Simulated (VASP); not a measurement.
# Cr3CdN: single point with r2SCAN

The system is Cr3CdN.

```
Cd N Cr
1.0
     4.08596    0.00000    0.00000
     0.00000    4.08596    0.00000
     0.00000    0.00000    4.08596
Cd N Cr
1 1 3
Cartesian
  0.0000 0.0000 0.0000
  2.0430 2.0430 2.0430
  0.0000 2.0430 2.0430
  2.0430 0.0000 2.0430
  2.0430 2.0430 0.0000
```

The cell was built by a generator and needn't be a form met in nature.

- Program: VASP 6.6.1
- Task: single point
- Functional: r2SCAN
- Potentials or basis: VASP PAW PBE potentials, release 64 (Cd, N, Cr_pv)
- Cutoff: 520 eV
- k mesh: 8 × 8 × 8
- Occupations: fermi-dirac, width 0.1 eV
- Spin: no spin polarisation

- Pressure: -25.2 GPa
- Band gap on the k mesh: none (metal or under the smearing width)
- Valence electrons inside the program's atomic spheres: Cd 10.45; N 3.71; Cr 10.80

Levels at points of the mesh, in eV from the Fermi level:
```tsv
k point	band 24	band 25	band 26	band 27	band 28	band 29
(0.00, 0.00, 0.00)	-1.73	0.46	0.46	0.46	0.51	0.51
(0.50, 0.00, 0.00)	-0.87	-0.52	0.22	0.24	0.24	0.24
(0.50, 0.50, 0.00)	-0.82	-0.71	-0.71	-0.13	0.39	0.45
(0.50, 0.50, 0.50)	-0.80	-0.80	-0.57	-0.57	-0.57	0.74
```

It took 3.4 min on 1 thread of Intel(R) Xeon(R) Platinum 8375C CPU @ 2.90GHz (Ice Lake) (shared host), peak memory 0.21 GiB.

Caveat: so large a pressure means that the cell lies far from this level's equilibrium, or that cutoff or potentials fall short; the potentials were made for another functional, which shifts forces and pressure; the run has no spin polarisation. With open d or f shells a metallic result of r2SCAN can be an artefact of self-interaction; +U or a hybrid may open a gap.
